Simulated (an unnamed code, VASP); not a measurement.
# Zr (ladder Zr chain) in two plane-wave programs, part 2 of 2

Wanted: the spread between two codes on one cell, functional and k mesh. The cell is taken from a series of runs on this material, whose earlier steps may have relaxed, scaled, displaced or heated it; both programs get it as it stands.

VASP 6.6.1 and the unnamed code.

So far: Set-up; the unnamed code: single point, r2SCAN; VASP: single point, r2SCAN.

**3. VASP: single point, r2SCAN (continued)**

Level of this step: r2SCAN, spin-polarised from a ferromagnetic start; plane waves and PAW (Zr_sv) (VASP).

Numbers of over 12 decimals in the logs are rounded to 6 here.

From OUTCAR (step 3):

```text
ion  position               nearest neighbor table
   1  0.371  0.500  0.000-   2 2.70   2 2.70
   2  0.629  0.500  0.500-   1 2.70   1 2.70

  LATTYP: Found a simple orthorhombic cell.
 ALAT       =     2.7959357823
 B/A-ratio  =     2.6824650435
 C/A-ratio  =     3.2189580522

 Subroutine GETGRP returns: Found  8 space group operations
 (whereof  4 operations were pure point group operations)

The static configuration has the point symmetry C_2v.
 The point group associated with its full space group is D_2h.

 Found     15 irreducible k-points:

   k-points           NKPTS =     15   k-points in BZ     NKDIM =     15   number of bands    NBANDS=     20

   dimension x,y,z NGX =    64 NGY =   54 NGZ =   20
   dimension x,y,z NGXF=   128 NGYF=  108 NGZF=   40

   ENCUT  =  440.0 eV  32.34 Ry    5.69 a.u.  15.39 12.83  4.78*2*pi/ulx,y,z

   NELECT =      24.0000    total number of electrons

 k-points in reciprocal lattice and weights: Automatic mesh
   0.00000000  0.00000000  0.00000000       0.034
   0.00000000  0.00000000  0.03448276       0.069
   0.00000000  0.00000000  0.06896552       0.069
   0.00000000  0.00000000  0.10344828       0.069
   0.00000000  0.00000000  0.13793103       0.069
   0.00000000  0.00000000  0.17241379       0.069
   0.00000000  0.00000000  0.20689655       0.069
   0.00000000  0.00000000  0.24137931       0.069
   0.00000000  0.00000000  0.27586207       0.069
[...]
0.00000000  0.00000000  0.44827586       0.069
   0.00000000  0.00000000  0.48275862       0.069

 average (electrostatic) potential at core
       1 -88.7800       2 -88.7800

 E-fermi :  -0.1385

 spin component 1
 k-point     1 :       0.0000    0.0000    0.0000
  band No.  band energies     occupation
    ...
      8     -26.7854      1.00000
      9      -3.2103      1.00000
     10      -2.7840      1.00000
     11      -1.0492      1.00000
     12      -0.6120      0.99992
     13       0.0015      0.05739
     14       0.2390      0.00053
     15       1.2108      0.00000
     16       1.3406      0.00000
     17       1.7225      0.00000
    ...

 k-point     2 :       0.0000    0.0000    0.0345
  band No.  band energies     occupation
    ...
      8     -26.8064      1.00000
      9      -3.1627      1.00000
     10      -2.7207      1.00000
     11      -1.0395      1.00000
     12      -0.5842      0.99987
     13      -0.0096      0.07064
     14       0.2706      0.00028
     15       1.2082      0.00000
     16       1.3262      0.00000
     17       1.6734      0.00000
    ...

 k-point     3 :       0.0000    0.0000    0.0690
  band No.  band energies     occupation
    ...
      8     -26.8679      1.00000
      9      -3.0229      1.00000
     10      -2.5332      1.00000
     11      -1.0116      1.00000
     12      -0.5021      0.99931
     13      -0.0501      0.14590
     14       0.3676      0.00004
     15       1.1994      0.00000
     16       1.2780      0.00000
     17       1.5690      0.00000
    ...

 k-point     4 :       0.0000    0.0000    0.1034
  band No.  band energies     occupation
    ...
      8     -26.9652      1.00000
      9      -2.8004      1.00000
     10      -2.2283      1.00000
     11      -0.9697      1.00000
     12      -0.3702      0.99038
     13      -0.1376      0.49574
     14       0.5356      0.00000
     15       1.1813      0.00000
     16       1.1832      0.00000
     17       1.4806      0.00000
    ...

 k-point     5 :       0.0000    0.0000    0.1379
  band No.  band energies     occupation
    ...
      9      -2.5095      1.00000
     10      -1.8185      1.00000
     11      -0.9213      1.00000
     12      -0.2850      0.94934
     13      -0.1967      0.76220
     14       0.7816      0.00000
     15       1.0270      0.00000
     16       1.1528      0.00000
     17       1.4576      0.00000
     18       1.5466      0.00000
    ...

 k-point     6 :       0.0000    0.0000    0.1724
  band No.  band energies     occupation
    ...
      8     -27.1387      1.00000
      9      -2.1680      1.00000
     10      -1.3276      1.00000
     11      -0.8783      1.00000
     12      -0.4780      0.99888
     13       0.0055      0.05315
     14       0.8038      0.00000
     15       1.0694      0.00000
     16       1.1196      0.00000
     17       1.3247      0.00000
    ...

  Total        0.0138546     -0.4668482      0.3839268      0.0000000      0.0000000      0.0000000
  in kB        0.1176178     -3.9632847      3.2593281      0.0000000      0.0000000      0.0000000
  external PRESSURE =      -0.1954463 kB  Pullay stress =       0.0000000 kB

  energy-cutoff  :      440.00
  volume of cell :      188.73
      direct lattice vectors                 reciprocal lattice vectors
     9.000000000  0.000000000  0.000000000     0.111111111  0.000000000  0.000000000
     0.000000000  7.500000000  0.000000000     0.000000000  0.133333333  0.000000000
     0.000000000  0.000000000  2.795935782     0.000000000  0.000000000  0.357662006

 POSITION                                       TOTAL-FORCE (eV/Angst)
 -----------------------------------------------------------------------------------
      3.34223      3.75000      0.00000         0.206048      0.000000      0.000000
      5.65777      3.75000      1.39797        -0.206048      0.000000      0.000000
 -----------------------------------------------------------------------------------
    total drift:                                0.000000      0.000000      0.000000

  FREE ENERGIE OF THE ION-ELECTRON SYSTEM (eV)
  ---------------------------------------------------
  free  energy   TOTEN  =       -40.3157028643 eV

  energy  without entropy=      -40.2897254079  energy(sigma->0) =      -40.30271414

 total charge
# of ion       s       p       d       tot
------------------------------------------
    1        2.241   5.892   1.931  10.065
    2        2.241   5.892   1.931  10.065
--------------------------------------------------
tot          4.483  11.785   3.862  20.129

 magnetization (x)
# of ion       s       p       d       tot
------------------------------------------
    1       -0.000  -0.000  -0.000  -0.000
    2       -0.000  -0.000  -0.000  -0.000
--------------------------------------------------
tot         -0.000  -0.000  -0.000  -0.000

[... 6 further parts left out ...]
```

**4. Differences**

Known differences besides the potentials themselves: VASP starts from the moments at which the unnamed code ended; VASP keeps PBE cores, the unnamed code makes them for the functional; the cutoff is 500 eV in the unnamed code and 440 eV in VASP; site moments are counted in spheres of each program's own size. Total energies have different zeros and are not compared.

Compared:

| quantity | unnamed code | VASP | difference |
| --- | --- | --- | --- |
| total moment (μB) | 0.64 | 0.00 | +0.64 |
| moment on Zr1 (μB) | 0.07 | 0.00 | +0.07 |
| moment on Zr2 (μB) | 0.07 | 0.00 | +0.07 |

**5. Results**

```
difference in total moment (single point, r2SCAN) : 0.64 μB
```

The difference in total moment is 0.64 μB (single point, r2SCAN). The single point, r2SCAN pair compares unlike magnetic states, so its differences don't measure the programs. Such differences can come from data sets, numerical settings and the points named under the comparisons, not from the functional's error against experiment.

[Lines on the potential files, build, host, timing and source positions are cut from VASP's logs without a mark.]

[Logs are printed without paths, hosts, clocks, repeated set-up lines and the standing remarks that a program may print on its own settings, such as how far it seeks lower states.]

[Hosts, paths, dates, database ids (printed as entryN), source tags and the programs' standing remarks are cut or masked in the printed files.]

[VASP runs that did not converge can be left out without a line of their own.]
